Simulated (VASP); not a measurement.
VASP runs on GeO2 (space group P3_121) share one base input (PBE GGA, plane waves, VASP's PBE PAW potentials (set 64)) and change the settings named in each case.

**INCAR**
```
SYSTEM = GeO2
PREC = Accurate; ENCUT = 400; LREAL = .False.
LASPH = .True.
EDIFF = 1E-6; NELM = 100; ALGO = Normal
LMAXMIX = 4
ISMEAR = 0; SIGMA = 0.02
GGA = PE
ISIF = 2
LWAVE = .False.; LCHARG = .False.
```

### KPOINTS
```
kpoints
0
gamma
 6 6 5
0 0 0
```

### POSCAR
```
GeO2
1.0
  4.9535370000   0.0000000000   0.0000000000
 -2.4767690000   4.2898890000   0.0000000000
  0.0000000000   0.0000000000   5.6367790000
Ge O
3 6
Cart
  1.3638322992   2.3622273778   0.0000000000
  2.2258718509   0.0000000000   1.8789244544
 -1.1129361502   1.9276616222   3.7578545456
  0.5292852306   1.6970800884   4.2614049240
  0.7424109034   3.8997235954   0.5035503784
 -1.2716971340   2.9829743161   2.3824804696
  1.2050715614   1.3069146838   1.3753740760
  3.0060536263   2.5928089116   5.1332286216
  3.2191798124   0.3901654045   3.2542985304
```

POTCAR, in this order: Ge_d O (PBE.64 set). Program: vasp_std.

| change | pressure (GPa) | largest force (eV/Å) |
|---|---|---|
| base run | 4.22 | 0.599 |
| NBANDS = 47 | 4.23 | 0.599 |
| ISYM = 0 | 4.09 | 0.600 |
| EDIFF = 1E-01 | -4.77 | 0.555 |
| KPOINTS 4×4×3 Γ-centred mesh shifted by (0.5, 0.5, 0.5) | 4.21 | 0.599 |
| GGA removed, IVDW = 13, LMIXTAU = .TRUE., METAGGA = R2SCAN (refused: for this functional VDW_S6, VDW_S8, VDW_A1 and VDW_A2 must be set in INCAR) | - | - |
Switching symmetry off doesn't change the physics of this crystal, so the shift in pressure with ISYM = 0 is numerical. With EDIFF = 1E-01 the run stops before self-consistency, and its pressure, even its sign, is an artefact.  At 400 eV the pressure can carry a Pulay error.

Left out are runs that ran out of time, are held back, or changed the cell or the kind of run, fixed moments of cells without a moment, rows past the twelfth, gaps on odd meshes, pressures of charged cells and columns that move by less than the noise.

The structure comes from a computed database's GeO2 entry; how it stands against other phases isn't given here. The cell was not relaxed at this level, forces remain on its atoms, its lattice was scaled by up to 2.5 %.
